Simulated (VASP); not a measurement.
Output of a VASP run:

### OSZICAR
```
       N       E                     dE             d eps       ncg     rms          rms(c)
DAV:   1     0.997497821802E+02    0.99750E+02   -0.83651E+03   896   0.101E+03
DAV:   2    -0.159544061536E+02   -0.11570E+03   -0.11446E+03  1248   0.177E+02
DAV:   3    -0.229366410368E+02   -0.69822E+01   -0.69759E+01  1272   0.496E+01
DAV:   4    -0.230499593921E+02   -0.11332E+00   -0.11330E+00  1400   0.633E+00
DAV:   5    -0.230537235931E+02   -0.37642E-02   -0.37642E-02  1360   0.743E-01    0.641E+00
DAV:   6    -0.219251618662E+02    0.11286E+01   -0.31176E+00   960   0.650E+00    0.405E+00
DAV:   7    -0.218187925927E+02    0.10637E+00   -0.70070E-01  1224   0.332E+00    0.187E+00
DAV:   8    -0.218104463067E+02    0.83463E-02   -0.55783E-02  1208   0.122E+00    0.300E-01
DAV:   9    -0.218099032536E+02    0.54305E-03   -0.67656E-03  1232   0.396E-01    0.135E-01
DAV:  10    -0.218100666477E+02   -0.16339E-03   -0.58087E-04  1240   0.132E-01    0.345E-02
DAV:  11    -0.218100780964E+02   -0.11449E-04   -0.69399E-05  1248   0.481E-02    0.134E-02
DAV:  12    -0.218100797578E+02   -0.16615E-05   -0.10744E-05  1288   0.172E-02    0.778E-03
DAV:  13    -0.218100800485E+02   -0.29068E-06   -0.28423E-06  1144   0.867E-03    0.215E-03
DAV:  14    -0.218100801267E+02   -0.78170E-07   -0.33688E-07  1248   0.322E-03
   1 F= -.21810080E+02 E0= -.21810080E+02  d E =0.000000E+00
```

**OUTCAR**
```
------------------------ aborting loop because EDIFF is reached ----------------------------------------
  FORCE on cell =-STRESS in cart. coord.  units (eV):
  Direction    XX          YY          ZZ          XY          YZ          ZX
  --------------------------------------------------------------------------------------
  Total       -0.0542432     -0.0542432      0.0256229      0.0000000      0.0000000     -0.0000000
  in kB       -0.7041993     -0.7041994      0.3326428      0.0000000      0.0000000     -0.0000000
  external PRESSURE =      -0.3585853 kB  Pullay stress =       0.0000000 kB
  volume of cell :      123.41
      direct lattice vectors                 reciprocal lattice vectors
     4.352428678  0.000000000  0.000000000     0.229756780  0.132650125  0.000000000
    -2.176214339  3.769314194  0.000000000     0.000000000  0.265300251  0.000000000
     0.000000000  0.000000000  7.522573360     0.000000000  0.000000000  0.132933233
 POSITION                                       TOTAL-FORCE (eV/Angst)
 -----------------------------------------------------------------------------------
      0.00000      0.00000      0.00000        -0.000000      0.000000      0.000000
      2.17622      1.25644      2.83311        -0.000000      0.000000     -0.017044
     -0.00000      2.51288      4.68946        -0.000000      0.000000      0.017044
      2.17622      1.25644      5.45679         0.000000      0.000000     -0.010831
     -0.00000      2.51288      2.06578         0.000000     -0.000000      0.010831
 -----------------------------------------------------------------------------------
    total drift:                                0.000000      0.000000      0.000000
  FREE ENERGIE OF THE ION-ELECTRON SYSTEM (eV)
  ---------------------------------------------------
  free  energy   TOTEN  =       -21.8100801267 eV

  energy  without entropy=      -21.8100801267  energy(sigma->0) =      -21.81008013

 total charge

# of ion       s       p       d       tot
------------------------------------------
    1        2.015   5.593   0.338   7.946
    2        0.176   0.147   0.029   0.352
    3        0.176   0.147   0.029   0.352
    4        1.018   1.514   0.000   2.532
    5        1.018   1.514   0.000   2.532
--------------------------------------------------
tot          4.403   8.916   0.395  13.714
```
(Selected blocks of OUTCAR.)

**POSCAR**
```
Ba(MgP)2
1
    4.3524286781     0.0000000000     0.0000000000
   -2.1762143391     3.7693141941     0.0000000000
    0.0000000000     0.0000000000     7.5225733596
Ba Mg P
1 2 2
Direct
  0.0000000000   0.0000000000   0.0000000000
  0.6666670000   0.3333330000   0.3766144679
  0.3333330000   0.6666670000   0.6233855321
  0.6666670000   0.3333330000   0.7253891351
  0.3333330000   0.6666670000   0.2746108649
```

Problem. Write an INCAR and KPOINTS that could have produced this output.

Solution. One answer among several that fit: the input of the run itself, PBEsol GGA, plane waves, VASP's PBE PAW potentials (set 64).

**KPOINTS**
```
Automatic
0
Gamma
  7 7 4
0 0 0
```

**INCAR**
```
# general
SYSTEM  = Ba(MgP)2
PREC    = Accurate
ENCUT   = 400   # plane-wave cut-off (eV)
LREAL   = .False.   # projection in real space or not
LASPH   = .True.

# electronic loop
EDIFF   = 1E-7   # SCF stop (eV)
NELM    = 100
ALGO    = Normal   # blocked Davidson
LMAXMIX = 4   # l cut-off of mixed one-centre charges

# smearing
ISMEAR  = -5

# functional
GGA     = PS

# ions
ISIF    = 2

# output
LWAVE   = .False.
LCHARG  = .True.
LORBIT  = 11   # lm-projected
NEDOS   = 601   # DOS grid

# other
LEFG    = .True.
```

POTCAR, in this order: Ba_sv Mg P (PBE.64 set). Program: vasp_std.

The structure comes from a computed database's BaMg2P2 entry (P-3m1); how it stands against other phases isn't given here. It was relaxed first.
